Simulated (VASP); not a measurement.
All values below come from LDA (Ceperley-Alder, Perdew-Zunger), VASP's LDA PAW potentials (set 64) (plane waves; VASP).

A VASP calculation is set up with these files.

INCAR:
```
ISMEAR  =  1   # Methfessel-Paxton
EDIFF  =  1E-6   # SCF stop (eV)
PREC  =  Accurate
LWAVE  =  .FALSE.
IBRION  =  2
ENCUT  =  620   # plane-wave cut-off (eV)
LCHARG  =  .FALSE.
SIGMA  =  0.1   # width (eV)
NELM  =  100   # most electronic steps
LASPH  =  .TRUE.
ISIF  =  3
LREAL  =  .FALSE.   # projection in real space or not
SYSTEM  =  Li
NSW  =  40   # most ionic steps
ALGO  =  Normal   # blocked Davidson
EDIFFG  =  -0.02   # ionic stop
PSTRESS  =  450   # kbar
```

KPOINTS:
```
Automatic
0
G
 19 19 19
```

File POSCAR:
```
Li
1
   -1.3482513908     1.3482513908     1.3482513908
    1.3482513908    -1.3482513908     1.3482513908
    1.3482513908     1.3482513908    -1.3482513908
Li
1
Direct
  0.0000000000   0.0000000000   0.0000000000
```

POTCAR, in this order: Li_sv (LDA.64 set). Program: vasp_std.

Energy and stress use the plane-wave basis of the starting cell.

Q: Predict the energy per atom (σ→0), volume per atom, band gap (on the k-mesh).

A: 
```yaml
energy per atom (σ→0): -1.225 eV/atom
band gap (on the k-mesh): none (metal, semimetal or under 0.01 eV)
volume_per_atom: 8.58 Å³/atom
```

**OSZICAR**
```
...
DAV:   7    -0.121828625759E+01    0.50107E-06   -0.34219E-07  1235   0.643E-03
   2 F= 0.11850779E+01 E0= 0.11850815E+01  d E =-.618233E-01
       N       E                     dE             d eps       ncg     rms          rms(c)
DAV:   1    -0.122548083501E+01   -0.71941E-02   -0.10797E-03  2345   0.348E-01    0.557E-02
DAV:   2    -0.122546676144E+01    0.14074E-04   -0.43980E-05  2550   0.707E-02    0.324E-02
DAV:   3    -0.122545902728E+01    0.77342E-05   -0.24466E-05  3435   0.328E-02    0.462E-03
DAV:   4    -0.122545890319E+01    0.12408E-06   -0.36464E-07  1390   0.980E-03
   3 F= 0.11850475E+01 E0= 0.11850479E+01  d E =-.618537E-01
```

The compound is Li in the bcc structure. This run relaxes it under an external pressure of 45 GPa. Symmetry was kept, so distortions that lower it aren't found.
